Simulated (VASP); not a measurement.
# BaPdO3 (Pm-3m) in VASP: single point with PBEsol

Aim: the single point of BaPdO3 with PBEsol.

Program: VASP 6.6.1. These are calculated values, not measurements. Logs are shortened: lines on timing, memory, paths and dates and some standing lists are left out, and cuts for length are marked.

## 1. The cell of the first run

It takes space group Pm-3m (No. 221, cubic). The conventional cell has a = 4.060 Å, b = 4.060 Å, c = 4.060 Å, α = 90.00°, β = 90.00°, γ = 90.00°. Within 3.8 Å of Ba (site symmetry m-3m) lie 12 O at 2.87 Å and 8 Pd at 3.52 Å. Within 2.7 Å of Pd (site symmetry m-3m) lie 6 O at 2.03 Å. O (site symmetry 4/mmm) has 2 Pd at 2.03 Å within 2.7 Å.

## 2. Single point, PBEsol

Contents of INCAR:

```
SYSTEM = BaPdO3
PREC     = Accurate       ! precision mode
ENCUT    = 600            ! plane-wave cutoff, eV
EDIFF    = 1E-6           ! SCF threshold, eV
ISMEAR   = -1             ! smearing method
SIGMA    = 0.1            ! smearing width, eV
LREAL    = .FALSE.        ! projectors in reciprocal space
LASPH    = .TRUE.         ! aspherical terms in the spheres
NELM     = 120            ! most SCF steps
ALGO     = Normal         ! electronic algorithm
ISIF     = 2              ! what is computed and relaxed
LWAVE    = .FALSE.        ! write WAVECAR
LCHARG   = .FALSE.        ! write CHGCAR
GGA      = PS             ! functional
NBANDS   = 27             ! bands
GGA_COMPAT= .FALSE.
```

Contents of KPOINTS:

```
regular mesh
0
G
  8 8 8
  0 0 0
```

Contents of POSCAR:

```
BaPdO3
1.0
    4.0601682400      0.0000000000      0.0000000000
    0.0000000000      4.0601682400      0.0000000000
    0.0000000000      0.0000000000      4.0601682400
Ba Pd O
1 1 3
Direct
    0.5000000000      0.5000000000      0.5000000000
    0.0000000000      0.0000000000      0.0000000000
    0.0000000000      0.5000000000      0.0000000000
    0.5000000000      0.0000000000      0.0000000000
    0.0000000000      0.0000000000      0.5000000000
```

Potentials or basis: VASP PAW PBE potentials, release 64 (Ba_sv, Pd, O).

The run is started by

```bash
cat potpaw_PBE.64/Ba_sv/POTCAR potpaw_PBE.64/Pd/POTCAR potpaw_PBE.64/O/POTCAR > POTCAR
mpirun -np 1 vasp_std > vasp.out
```

OUTCAR:

```text
SYSTEM = BaPdO3
   PREC = Accurate
   ENCUT = 600
   EDIFF = 1E-6
   ISMEAR = -1
   LREAL = .FALSE.
   LASPH = .TRUE.
   NELM = 120
   ISIF = 2
   GGA = PS

 ion  position               nearest neighbor table
   1  0.500  0.500  0.500-   3 2.87   4 2.87   5 2.87   3 2.87   4 2.87   4 2.87   5 2.87   4 2.87
                             3 2.87   5 2.87   3 2.87   5 2.87   2 3.52   2 3.52   2 3.52   2 3.52
   2  0.000  0.000  0.000-   3 2.03   4 2.03   5 2.03   5 2.03   3 2.03   4 2.03   1 3.52   1 3.52
                             1 3.52   1 3.52   1 3.52   1 3.52   1 3.52   1 3.52
   3  0.000  0.500  0.000-   2 2.03   2 2.03   1 2.87   1 2.87   1 2.87   1 2.87
   4  0.500  0.000  0.000-   2 2.03   2 2.03   1 2.87   1 2.87   1 2.87   1 2.87
   5  0.000  0.000  0.500-   2 2.03   2 2.03   1 2.87   1 2.87   1 2.87   1 2.87

  LATTYP: Found a simple cubic cell.
 ALAT       =     4.0601682400

  Lattice vectors:

 A1 = (   4.0601682400,   0.0000000000,   0.0000000000)
 A2 = (   0.0000000000,   4.0601682400,   0.0000000000)
 A3 = (   0.0000000000,   0.0000000000,   4.0601682400)

Analysis of symmetry for initial positions (statically):
=====================================================================
 Subroutine PRICEL returns:
 Original cell was already a primitive cell.

 Routine SETGRP: Setting up the symmetry group for a
 simple cubic supercell.

 Subroutine GETGRP returns: Found 48 space group operations
 (whereof 48 operations were pure point group operations)
 out of a pool of 48 trial point group operations.

The static configuration has the point symmetry O_h .

Analysis of symmetry for dynamics (positions and initial velocities):
=====================================================================
 Subroutine PRICEL returns:
 Original cell was already a primitive cell.

 Routine SETGRP: Setting up the symmetry group for a
 simple cubic supercell.

 Subroutine GETGRP returns: Found 48 space group operations
 (whereof 48 operations were pure point group operations)
 out of a pool of 48 trial point group operations.

The dynamic configuration has the point symmetry O_h .

 Subroutine INISYM returns: Found 48 space group operations
 (whereof 48 operations are pure point group operations),
 and found     1 'primitive' translations

----------------------------------------------------------------------------------------

                                     Primitive cell

  volume of cell :      66.9317

  direct lattice vectors                    reciprocal lattice vectors
     4.060168240  0.000000000  0.000000000     0.246295213  0.000000000  0.000000000
     0.000000000  4.060168240  0.000000000     0.000000000  0.246295213  0.000000000
     0.000000000  0.000000000  4.060168240     0.000000000  0.000000000  0.246295213

  length of vectors
     4.060168240  4.060168240  4.060168240     0.246295213  0.246295213  0.246295213

  position of ions in fractional coordinates (direct lattice)
     0.500000000  0.500000000  0.500000000
     0.000000000  0.000000000  0.000000000
     0.000000000  0.500000000  0.000000000
     0.500000000  0.000000000  0.000000000
     0.000000000  0.000000000  0.500000000

  ion indices of the primitive-cell ions
   primitive index   ion index
                 1           1
                 2           2
                 3           3
                 4           4
                 5           5

----------------------------------------------------------------------------------------

 KPOINTS: regular mesh

Automatic generation of k-mesh.
 Grid dimensions read from file:
 generate k-points for:    8    8    8

 Generating k-lattice:

  Cartesian coordinates                     Fractional coordinates (reciprocal lattice)
     0.030786902  0.000000000  0.000000000     0.125000000  0.000000000  0.000000000
     0.000000000  0.030786902  0.000000000     0.000000000  0.125000000  0.000000000
     0.000000000  0.000000000  0.030786902     0.000000000  0.000000000  0.125000000

  Length of vectors
     0.030786902  0.030786902  0.030786902

  Shift w.r.t. Gamma in fractional coordinates (k-lattice)
     0.000000000  0.000000000  0.000000000

 Subroutine IBZKPT returns following result:
 ===========================================

 Found     35 irreducible k-points:

 Following reciprocal coordinates:
            Coordinates               Weight
  0.000000  0.000000  0.000000      1.000000
  0.125000  0.000000  0.000000      6.000000
  0.250000  0.000000  0.000000      6.000000
  0.375000  0.000000  0.000000      6.000000
  0.500000  0.000000  0.000000      3.000000
  0.125000  0.125000  0.000000     12.000000
[... 16 lines left out ...]
  0.375000  0.375000  0.125000     24.000000
  0.500000  0.375000  0.125000     24.000000
 [... further k-points ...]
   k-points           NKPTS =     35   k-points in BZ     NKDIM =     35   number of bands    NBANDS=     27
   number of dos      NEDOS =    301   number of ions     NIONS =      5
   total plane-waves  NPLWV =  32768
   dimension x,y,z NGX =    32 NGY =   32 NGZ =   32
   dimension x,y,z NGXF=    64 NGYF=   64 NGZF=   64
   ions per type =               1   1   3
   NGX,Y,Z   is equivalent  to a cutoff of  13.10, 13.10, 13.10 a.u.
   NGXF,Y,Z  is equivalent  to a cutoff of  26.21, 26.21, 26.21 a.u.
 SYSTEM =  BaPdO3
   PREC   = accura    normal or accurate (medium, high low for compatibility)
   ISTART =      0    job   : 0-new  1-cont  2-samecut
   ICHARG =      2    charge: 1-file 2-atom 10-const
   ISPIN  =      1    spin polarized calculation?
   LNONCOLLINEAR =      F non collinear calculations
   LSORBIT =      F    spin-orbit coupling
   LASPH  =      T    aspherical Exc in radial PAW
   ENCUT  =  600.0 eV  44.10 Ry    6.64 a.u.   8.11  8.11  8.11*2*pi/ulx,y,z
   NELM   =    120;   NELMIN=  2; NELMDL= -5     # of ELM steps
   EDIFF  = 0.1E-05   stopping-criterion for ELM
   LREAL  =      F    real-space projection
   EDIFFG = 0.1E-04   stopping-criterion for IOM
   NSW    =      0    number of steps for IOM
   IBRION =     -1    ionic relax: 0-MD 1-quasi-New 2-CG
   NFREE  =      0    steps in history (QN), initial steepest desc. (CG)
   ISIF   =      2    stress and relaxation
   ISYM   =      2    0-nonsym 1-usesym 2-fastsym
   POTIM  = 0.5000    time-step for ionic-motion
   TEBEG  =    0.0;   TEEND  =   0.0 temperature during run
   PSTRESS=    0.0 pullay stress
   NELECT =      38.0000    total number of electrons
   NUPDOWN=      -1.0000    fix difference up-down
   EMIN   =  10.00;   EMAX   =-10.00  energy-range for DOS
   EFERMI =   0.00;   METHOD = LEGACY
   ISMEAR =    -1;   SIGMA  =   0.10  broadening in eV -4-tet -1-fermi 0-gaus
   EFERMI_NEDOS =   21; number of points for ismear=-14 and -15
   IALGO  =     38    algorithm
   IMIX   =      4    mixing-type and parameters
     AMIX     =   0.40;   BMIX     =  1.00
     AMIX_MAG =   1.60;   BMIX_MAG =  1.00
  volume/ion in A,a.u.               =      13.39        90.34
  Fermi-wavevector in a.u.,A,eV,Ry     =   1.355581  2.561676 25.002048  1.837599
  Thomas-Fermi vector in A             =   2.482656
   LORBIT       =      0    0 simple, 1 ext, 2 COOP (PROOUT), +10 PAW based schemes
   GGA     = PS    functional components
   LHFCALC =     F    Hartree Fock is set to
   AEXX    =    0.0000 exact exchange contribution
   IVDW    =     0    specifies the selected vdW correction
   LEPSILON=     F    determine dielectric tensor
   LRPA    =     F    only Hartree local field effects (RPA)
 non-spin polarized calculation
  energy-cutoff  :      600.00
  volume of cell :       66.93
 maximum number of plane-waves:      2272
   NGX = 17   NGY = 17   NGZ = 17

 number of electron      38.0000014 magnetization

 Free energy of the ion-electron system (eV)
  ---------------------------------------------------
  ext. energy  EPLUGINS =         0.00000000
  ---------------------------------------------------
  free energy    TOTEN  =       -30.66599287 eV

  energy without entropy =      -30.51199759  energy(sigma->0) =      -30.58899523

 E-fermi :   3.8747     XC(G=0): -11.5217

 val. band max:        3.8729228084   @ k =   0.5000   0.1250   0.1250
 cond. band min:       3.8759301085   @ k =   0.5000   0.5000   0.2500
 fundamental gap:      0.0030073001
 Fermi energy:         3.8746710418

 k-point     1 :       0.0000    0.0000    0.0000
  band No.  band energies     occupation
      1     -21.2386      2.00000
      2     -13.6864      2.00000
      3     -12.9639      2.00000
      4     -12.9639      2.00000
      5      -6.4056      2.00000
      6      -6.4056      2.00000
[... 19 lines left out ...]
     26      11.7358      0.00000
     27      11.7358      0.00000

 k-point     2 :       0.1250    0.0000    0.0000
  band No.  band energies     occupation
      1     -21.2246      2.00000
      2     -13.6847      2.00000
      3     -12.9599      2.00000
      4     -12.9595      2.00000
      5      -6.3846      2.00000
      6      -6.3846      2.00000
[... 19 lines left out ...]
     26      11.9124      0.00000
     27      11.9124      0.00000

 k-point     3 :       0.2500    0.0000    0.0000
  band No.  band energies     occupation
      1     -21.1904      2.00000
      2     -13.7127      2.00000
      3     -12.9491      2.00000
      4     -12.9101      2.00000
      5      -6.3326      2.00000
      6      -6.3326      2.00000
[... 19 lines left out ...]
     26      12.3231      0.00000
     27      12.3231      0.00000

 k-point     4 :       0.3750    0.0000    0.0000
  band No.  band energies     occupation
      1     -21.1555      2.00000
      2     -13.7765      2.00000
      3     -12.9385      2.00000
      4     -12.8121      2.00000
      5      -6.2790      2.00000
      6      -6.2790      2.00000
[... 19 lines left out ...]
     26      12.7086      0.00000
     27      12.7091      0.00000
[... 516 lines left out ...]
      4     -12.8573      2.00000
      5      -6.4962      2.00000
      6      -6.3628      2.00000
[... 19 lines left out ...]
     26      12.7244      0.00000
     27      15.1851      0.00000

 k-point    23 :       0.3750    0.3750    0.1250
  band No.  band energies     occupation
      1     -21.0827      2.00000
      2     -13.3778      2.00000
      3     -12.9357      2.00000
      4     -12.8816      2.00000
      5      -6.5304      2.00000
      6      -6.4848      2.00000
[... 19 lines left out ...]
     26      13.0316      0.00000
     27      14.8460      0.00000

 k-point    24 :       0.5000    0.3750    0.1250
  band No.  band energies     occupation
      1     -21.0719      2.00000
      2     -13.3221      2.00000
      3     -12.9097      2.00000
      4     -12.9085      2.00000
      5      -6.5456      2.00000
      6      -6.4986      2.00000
[... 19 lines left out ...]
     26      13.4717      0.00000
     27      15.8992      0.00000

 [... further k-points ...]
[... 5 lines left out ...]
  --------------------------------------------------------------------------------------
  -------------------------------------------------------------------------------------
  Total       -0.6881323     -0.6881323     -0.6881323     -0.0000000     -0.0000000     -0.0000000
  in kB      -16.4721554    -16.4721554    -16.4721554     -0.0000000     -0.0000000     -0.0000000
  external PRESSURE =     -16.4721554 kB  Pullay stress =       0.0000000 kB

 VOLUME and BASIS-vectors are now :
 -----------------------------------------------------------------------------
  energy-cutoff  :      600.00
  volume of cell :       66.93
      direct lattice vectors                 reciprocal lattice vectors
     4.060168240  0.000000000  0.000000000     0.246295213  0.000000000  0.000000000
     0.000000000  4.060168240  0.000000000     0.000000000  0.246295213  0.000000000
     0.000000000  0.000000000  4.060168240     0.000000000  0.000000000  0.246295213

 POSITION                                       TOTAL-FORCE (eV/Angst)
 -----------------------------------------------------------------------------------
      2.03008      2.03008      2.03008         0.000000      0.000000      0.000000
      0.00000      0.00000      0.00000         0.000000      0.000000      0.000000
      0.00000      2.03008      0.00000         0.000000      0.000000      0.000000
      2.03008      0.00000      0.00000         0.000000      0.000000      0.000000
      0.00000      0.00000      2.03008         0.000000      0.000000      0.000000
 -----------------------------------------------------------------------------------
    total drift:                                0.000000      0.000000     -0.000000

  FREE ENERGIE OF THE ION-ELECTRON SYSTEM (eV)
  ---------------------------------------------------
  free  energy   TOTEN  =       -30.6659928664 eV

  energy  without entropy=      -30.5119975914  energy(sigma->0) =      -30.58899523
```

It took 69 s on 1 thread of Intel Xeon 8481C, shared host; peak memory 0.23 GiB.

Results:

```
Free energy            : -30.6660 eV
Pressure               : -1.6 GPa
Band gap on the k mesh : zero (bands 19 and 20 overlap by 1.20 eV)
```

Levels at points of the mesh, in eV from the Fermi level:
| k point | band 16 | band 17 | band 18 | band 19 | band 20 | band 21 | band 22 | band 23 |
| --- | --- | --- | --- | --- | --- | --- | --- | --- |
| (0.00, 0.00, 0.00) | -1.52 | -1.52 | -1.52 | -0.86 | -0.86 | -0.86 | 4.66 | 4.66 |
| (0.50, 0.00, 0.00) | -1.59 | -1.49 | -1.49 | 0.01 | 0.01 | 1.53 | 6.54 | 7.00 |
| (0.50, 0.50, 0.00) | -0.58 | -0.30 | -0.29 | -0.29 | -0.15 | 4.00 | 7.18 | 7.62 |
| (0.50, 0.50, 0.50) | -0.50 | 0.35 | 0.35 | 0.35 | 4.00 | 4.00 | 6.09 | 6.09 |

Caveat: the PAW data sets were made with another functional, which shifts forces and pressure a little; spin-orbit coupling is left out, which moves the levels of the heavy elements.
